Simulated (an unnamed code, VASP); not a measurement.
# Pd (dimer Pd chain): VASP beside the unnamed code, part 2 of 2

One calculation is typed for both programs; each brings its own data sets. How far apart do they land? Of the first pair: The structure shown is the start of the unnamed-code relaxation below; VASP solves that cell, so the two are compared at the walk's first step.

VASP 6.6.1 and the unnamed code.

So far: Starting point; the unnamed code: relaxation, r2SCAN.

### 3. VASP: single point, r2SCAN, start cell, pair 1

Level of this step: r2SCAN, spin-polarised from a ferromagnetic start; plane waves and PAW (Pd) (VASP).

The same cell, functional, mesh and smearing now go to VASP, with its own data sets.

Lines of VASP's logs that name or quote its potential files are left out.

INCAR reads:

```
SYSTEM = Pd
PREC = Accurate
ENCUT = 440
EDIFF = 1E-06
NELM = 200
ISMEAR = -1
SIGMA = 0.05
LREAL = .FALSE.
ALGO = Normal
METAGGA = R2SCAN
LASPH = .TRUE.
NBANDS = 18
ISPIN = 2
MAGMOM = 0.64 0.64
LMAXMIX = 4
LORBIT = 11
LWAVE = .FALSE.
LCHARG = .FALSE.
ISIF = 2
GGA_COMPAT = .FALSE.
LMIXTAU = .TRUE.
KPAR = 2
```

POSCAR reads:

```
Pd
1.0
    7.5000000000      0.0000000000      0.0000000000
    0.0000000000      7.5000000000      0.0000000000
    0.0000000000      0.0000000000      5.2820000000
Pd
2
Direct
    0.5000000000      0.5000000000      0.0000000000
    0.5000000000      0.5000000000      0.4500000000
```

KPOINTS reads:

```
Automatic mesh
0
Gamma
1 1 16
0 0 0
```

Potentials, in the order of the species: Pd (PBE family, release 64).

On the command line:

```bash
$ mpirun -np 2 vasp_std
```

Numbers of over 12 decimals in the logs are rounded to 6 here.

Output:

```text
[banner, memory and clock lines left out]
running    2 mpi-ranks, on    1 nodes
 distrk:  each k-point on    1 cores,    2 groups
 distr:  one band on    1 cores,    1 groups

 POSCAR found type information on POSCAR Pd
 POSCAR found :  1 types and       2 ions
|                                                                             |
|               ----> ADVICE to this user running VASP <----                  |
|                                                                             |
|     You enforced a specific xc type in the INCAR file but a different       |
|     [... a line on the potential file left out ...]
|     I HOPE YOU KNOW WHAT YOU ARE DOING!                                     |
|                                                                             |

 LDA part: xc-table for (None), standard interpolation
 POSCAR, INCAR and KPOINTS ok, starting setup
 FFT: planning ... GRIDC
 FFT: planning ... GRID_SOFT
 FFT: planning ... GRID
 WAVECAR not read
 entering main loop
       N       E                     dE             d eps       ncg     rms          rms(c)
DAV:   1     0.708839769393E+02    0.70884E+02   -0.54569E+03   648   0.666E+02
DAV:   2    -0.383845775093E+02   -0.10927E+03   -0.94135E+02   936   0.128E+02
DAV:   3    -0.463280631872E+02   -0.79435E+01   -0.76639E+01   702   0.433E+01
DAV:   4    -0.464315222500E+02   -0.10346E+00   -0.10298E+00   754   0.507E+00
DAV:   5    -0.464340727303E+02   -0.25505E-02   -0.25503E-02   770   0.797E-01    0.477E+00
DAV:   6    -0.420790816913E+02    0.43550E+01   -0.20523E+00   656   0.128E+01    0.372E+00
DAV:   7    -0.409294035661E+02    0.11497E+01   -0.17550E-01   656   0.326E+00    0.208E+00
DAV:   8    -0.397464794524E+02    0.11829E+01   -0.31391E-01   656   0.319E+00    0.206E+00
DAV:   9    -0.397966099136E+02   -0.50130E-01   -0.27988E-01   648   0.258E+00    0.612E-01
DAV:  10    -0.397260285175E+02    0.70581E-01   -0.97825E-02   668   0.162E+00    0.829E-01
DAV:  11    -0.398113284115E+02   -0.85300E-01   -0.23335E-02   652   0.565E-01    0.334E-01
DAV:  12    -0.399043106410E+02   -0.92982E-01   -0.54831E-02   654   0.101E+00    0.547E-01
DAV:  13    -0.398672516268E+02    0.37059E-01   -0.16671E-02   648   0.114E+00    0.348E-01
DAV:  14    -0.398710447210E+02   -0.37931E-02   -0.23924E-03   652   0.488E-01    0.401E-01
[...]
DAV:  28    -0.398592647008E+02    0.24232E-05   -0.21456E-05   648   0.426E-02    0.179E-02
DAV:  29    -0.398592876193E+02   -0.22919E-04   -0.39784E-05   648   0.463E-02    0.545E-03
DAV:  30    -0.398593162423E+02   -0.28623E-04   -0.37512E-05   660   0.435E-02    0.219E-03
DAV:  31    -0.398593206528E+02   -0.44105E-05   -0.10581E-05   648   0.297E-02    0.109E-03
DAV:  32    -0.398593172161E+02    0.34367E-05   -0.14927E-05   648   0.354E-02    0.387E-03
DAV:  33    -0.398593213246E+02   -0.41085E-05   -0.44659E-06   648   0.201E-02    0.332E-03
DAV:  34    -0.398593230670E+02   -0.17423E-05   -0.75850E-06   648   0.268E-02    0.121E-03
DAV:  35    -0.398593223949E+02    0.67206E-06   -0.28586E-06   648   0.172E-02
   1 F= -.39859322E+02 E0= -.39846113E+02  d E =-.264196E-01  mag=     1.5528
```

From OUTCAR (step 3):

```text
ion  position               nearest neighbor table
   1  0.500  0.500  0.000-   2 2.38   2 2.91
   2  0.500  0.500  0.450-   1 2.38   1 2.91

  LATTYP: Found a simple tetragonal cell.
 ALAT       =     7.5000000000
 C/A-ratio  =     0.7042666667

 Subroutine GETGRP returns: Found 16 space group operations
 (whereof  8 operations were pure point group operations)

The static configuration has the point symmetry C_4v.
 The point group associated with its full space group is D_4h.

 Found      9 irreducible k-points:

   k-points           NKPTS =      9   k-points in BZ     NKDIM =      9   number of bands    NBANDS=     18

   dimension x,y,z NGX =    54 NGY =   54 NGZ =   36
   dimension x,y,z NGXF=   108 NGYF=  108 NGZF=   72

   ENCUT  =  440.0 eV  32.34 Ry    5.69 a.u.  12.83 12.83  9.03*2*pi/ulx,y,z

   NELECT =      20.0000    total number of electrons

 k-points in reciprocal lattice and weights: Automatic mesh
   0.00000000  0.00000000  0.00000000       0.062
   0.00000000  0.00000000  0.06250000       0.125
   0.00000000  0.00000000  0.12500000       0.125
   0.00000000  0.00000000  0.18750000       0.125
   0.00000000  0.00000000  0.25000000       0.125
   0.00000000  0.00000000  0.31250000       0.125
   0.00000000  0.00000000  0.37500000       0.125
   0.00000000  0.00000000  0.43750000       0.125
   0.00000000  0.00000000  0.50000000       0.062

 average (electrostatic) potential at core
       1 -87.8127       2 -87.8127

 E-fermi :  -3.7110

 spin component 1
 k-point     1 :       0.0000    0.0000    0.0000
  band No.  band energies     occupation
    ...
      7      -4.6688      1.00000
      8      -4.3755      1.00000
      9      -4.2045      0.99995
     10      -4.2045      0.99995
     11      -4.1762      0.99991
     12      -0.0134      0.00000
     13      -0.0134      0.00000
     14       1.0131      0.00000
     15       1.3848      0.00000
     16       2.5347      0.00000
    ...

 k-point     2 :       0.0000    0.0000    0.0625
  band No.  band energies     occupation
    ...
      7      -4.6727      1.00000
      8      -4.3644      1.00000
      9      -4.2326      0.99997
     10      -4.2326      0.99997
     11      -4.1934      0.99994
     12       0.0235      0.00000
     13       0.0235      0.00000
     14       0.7120      0.00000
     15       1.4026      0.00000
     16       2.5552      0.00000
    ...

 k-point     3 :       0.0000    0.0000    0.1250
  band No.  band energies     occupation
    ...
      7      -4.6843      1.00000
      8      -4.3491      1.00000
      9      -4.3129      0.99999
     10      -4.3129      0.99999
     11      -4.2262      0.99997
     12       0.1002      0.00000
     13       0.1315      0.00000
     14       0.1315      0.00000
     15       1.4631      0.00000
     16       2.6166      0.00000
    ...

 k-point     4 :       0.0000    0.0000    0.1875
  band No.  band energies     occupation
    ...
      7      -4.7025      1.00000
      8      -4.4346      1.00000
      9      -4.4346      1.00000
     10      -4.4114      1.00000
     11      -4.1907      0.99993
     12      -0.5673      0.00000
     13       0.3031      0.00000
     14       0.3031      0.00000
     15       1.5657      0.00000
     16       2.7190      0.00000
    ...

 k-point     5 :       0.0000    0.0000    0.2500
  band No.  band energies     occupation
    ...
      7      -4.7257      1.00000
      8      -4.5827      1.00000
      9      -4.5827      1.00000
     10      -4.5472      1.00000
     11      -4.0862      0.99945
     12      -1.2118      0.00000
     13       0.5288      0.00000
     14       0.5288      0.00000
     15       1.7099      0.00000
     16       2.8624      0.00000
    ...

 k-point     6 :       0.0000    0.0000    0.3125
  band No.  band energies     occupation
    ...
      7      -4.7515      1.00000
      8      -4.7393      1.00000
      9      -4.7393      1.00000
     10      -4.7202      1.00000
     11      -3.9389      0.98962
     12      -1.8014      0.00000
     13       0.7992      0.00000
     14       0.7992      0.00000
     15       1.8955      0.00000
     16       3.0470      0.00000
    ...

  Total       -0.2524767     -0.2524767     -2.9783770      0.0000000      0.0000000      0.0000000
  in kB       -1.3614793     -1.3614793    -16.0608795      0.0000000      0.0000000      0.0000000
  external PRESSURE =      -6.2612793 kB  Pullay stress =       0.0000000 kB

  energy-cutoff  :      440.00
  volume of cell :      297.11
      direct lattice vectors                 reciprocal lattice vectors
     7.500000000  0.000000000  0.000000000     0.133333333  0.000000000  0.000000000
     0.000000000  7.500000000  0.000000000     0.000000000  0.133333333  0.000000000
     0.000000000  0.000000000  5.282000000     0.000000000  0.000000000  0.189322226

 POSITION                                       TOTAL-FORCE (eV/Angst)
 -----------------------------------------------------------------------------------
      3.75000      3.75000      0.00000        -0.000000     -0.000000     -1.507943
      3.75000      3.75000      2.37690         0.000000      0.000000      1.507943
 -----------------------------------------------------------------------------------
    total drift:                                0.000000      0.000000      0.000421

  FREE ENERGIE OF THE ION-ELECTRON SYSTEM (eV)
  ---------------------------------------------------
  free  energy   TOTEN  =       -39.8593223949 eV

  energy  without entropy=      -39.8329027943  energy(sigma->0) =      -39.84611259

 total charge
# of ion       s       p       d       tot
------------------------------------------
    1        0.375   0.097   8.647   9.120
    2        0.375   0.097   8.647   9.120
--------------------------------------------------
tot          0.751   0.194  17.295  18.240

 magnetization (x)
# of ion       s       p       d       tot
------------------------------------------
    1        0.085  -0.001   0.622   0.706
    2        0.085  -0.001   0.622   0.706
--------------------------------------------------
tot          0.170  -0.003   1.245   1.412

[... 6 further parts left out ...]
```

SCAN-type functionals tend to overstate the moments of itinerant magnets.

### 4. Comparison

Known differences besides the potentials themselves: VASP starts from the moments at which the unnamed code ended; VASP keeps PBE cores, the unnamed code makes them for the functional; the data sets hold 36 valence electrons in the unnamed code (on its default PAW (the set named soft_2) files) and 20 in VASP; the cutoff is 500 eV in the unnamed code and 440 eV in VASP. Total energies have different zeros and are not compared.

Forces (eV/Å; atoms numbered as in POSCAR):

```
atom       unnamed x, y, z          VASP x, y, z
 Pd1  0.000, 0.000, -1.565  0.000, 0.000, -1.508
 Pd2   0.000, 0.000, 1.565   0.000, 0.000, 1.508
```

The forces differ by 33 meV/Å r.m.s., which is 3.8 % of the r.m.s. force of 0.871 eV/Å (both taken over all components). Moments aren't recorded for both runs of this pair, so they may hold unlike magnetic states.

### 5. Other set-ups

Further runs change the set-up of one program: the unnamed code's method, potentials or start, or VASP's data sets, cutoff or form of LDA. The table gives that difference for each run.

| run | r.m.s. force difference (meV/Å) |
| --- | --- |
| as above | 33 |
| VASP with the data sets Pd_sv_GW and a cutoff of 510 eV | 3.2 |

### 6. The unnamed code: relaxation, r2SCAN

This run makes the geometry at which the two programs are then compared. The cell compared in this pair holds 271.73 Å³, against 297.11 Å³ for the pair before.

The structure compared here is the end of the unnamed-code relaxation.

This is the run of step 2 again, met here at its other cell.

### 7. VASP: single point, r2SCAN, cell relaxed in part, pair 2

The same cell, functional, mesh and smearing now go to VASP, with its own data sets.

INCAR: that of step 3 with these lines changed.

```diff
@@ -2,3 +2,3 @@
 PREC = Accurate
-ENCUT = 440
+ENCUT = 550
 EDIFF = 1E-06
```

POSCAR reads:

```
Pd
1.0
    7.5000000000      0.0000000000      0.0000000000
    0.0000000000      7.5000000000      0.0000000000
    0.0000000000      0.0000000000      4.8307470456
Pd
2
Direct
    0.5000000000      0.5000000000      0.9750000000
    0.5000000000      0.5000000000      0.4750000000
```

KPOINTS is that of step 3.

On the command line:

```bash
$ mpirun -np 2 vasp_std
```

Output:

```text
[banner, memory and clock lines left out]
running    2 mpi-ranks, on    1 nodes
[...]
[... a notice as in an earlier step ...]

 LDA part: xc-table for (None), standard interpolation
 POSCAR, INCAR and KPOINTS ok, starting setup
[...]
entering main loop
       N       E                     dE             d eps       ncg     rms          rms(c)
DAV:   1     0.734566587650E+02    0.73457E+02   -0.63034E+03   648   0.797E+02
DAV:   2    -0.398543181934E+02   -0.11331E+03   -0.99686E+02   886   0.146E+02
DAV:   3    -0.467607080436E+02   -0.69064E+01   -0.66484E+01   700   0.426E+01
DAV:   4    -0.468278197533E+02   -0.67112E-01   -0.67037E-01   726   0.450E+00
[...]
DAV:  29    -0.403213405250E+02   -0.93651E-05   -0.41246E-06   632   0.191E-02    0.768E-04
DAV:  30    -0.403213394398E+02    0.10852E-05   -0.21355E-06   632   0.172E-02    0.825E-04
DAV:  31    -0.403213391555E+02    0.28431E-06   -0.27911E-06   632   0.181E-02
   1 F= -.40321339E+02 E0= -.40311273E+02  d E =-.201327E-01  mag=     1.5437
```

OUTCAR, selected parts (step 7):

```text
  Total       -0.2522824     -0.2522824     -0.1181177      0.0000000      0.0000000      0.0000000
  in kB       -1.4875129     -1.4875129     -0.6964481      0.0000000      0.0000000      0.0000000
  external PRESSURE =      -1.2238247 kB  Pullay stress =       0.0000000 kB

 POSITION                                       TOTAL-FORCE (eV/Angst)
 -----------------------------------------------------------------------------------
      3.75000      3.75000      4.70998         0.000000      0.000000      0.000000
      3.75000      3.75000      2.29460         0.000000      0.000000     -0.000000
 -----------------------------------------------------------------------------------
    total drift:                                0.000000      0.000000     -0.000000

  FREE ENERGIE OF THE ION-ELECTRON SYSTEM (eV)
  ---------------------------------------------------
  free  energy   TOTEN  =       -40.3213391555 eV

  energy  without entropy=      -40.3012064867  energy(sigma->0) =      -40.31127282

 magnetization (x)
# of ion       s       p       d       tot
------------------------------------------
    1        0.074  -0.000   0.653   0.727
    2        0.074  -0.000   0.653   0.727
--------------------------------------------------
tot          0.148  -0.001   1.307   1.454

[... 1 part as in an earlier step ...]

[... 2 further parts left out ...]
[key lines of the parts left out:]
E-fermi :  -3.7134
```

### 8. Comparison

What differs besides the data sets and the points named for the pairs above, as far as they apply: the data sets hold 36 valence electrons in the unnamed code (on its default PAW (the set named soft_2) files) and 20 in VASP; the cutoff is 500 eV in the unnamed code and 550 eV in VASP; the unnamed code's pressure holds a Pulay correction, VASP's none; site moments are counted in spheres of each program's own size. Total energies have different zeros and are not compared.

The two programs side by side:

```
          quantity  unnamed  VASP  difference
    pressure (GPa)   -0.10  -0.12       +0.03
 total moment (μB)    1.51   1.54       -0.03
moment on Pd1 (μB)    0.64   0.73       -0.09
moment on Pd2 (μB)    0.64   0.73       -0.09
```

### 9. Summary of results

```json
{
 "r.m.s. force difference (single point, r2SCAN, start cell, pair 1)": "3.8 % of the r.m.s. force",
 "difference in total moment (single point, r2SCAN, cell relaxed in part, pair 2)": "-0.035 μB"
}
```

The r.m.s. force difference is 3.8 % of the r.m.s. force (single point, r2SCAN, start cell, pair 1), beyond the 3 % picked in this series as the mark of a large difference. The data sets hold unlike numbers of valence electrons (36 in the unnamed code and 20 in VASP), so part of the differences may come from the potentials. Single point, r2SCAN, start cell, pair 1, VASP with the data sets Pd_sv_GW and a cutoff of 510 eV: r.m.s. force difference goes from 33 to 3.2 meV/Å. Such differences can come from data sets, numerical settings and the points named under the comparisons, not from the functional's error against experiment.

[Lines on the potential files, build, host, timing and source positions are cut from VASP's logs without a mark.]

[Logs are printed without paths, hosts, clocks, repeated set-up lines and the standing remarks that a program may print on its own settings, such as how far it seeks lower states.]

[Hosts, paths, dates, database ids (printed as entryN), source tags and the programs' standing remarks are cut or masked in the printed files.]

[VASP runs that did not converge can be left out without a line of their own.]
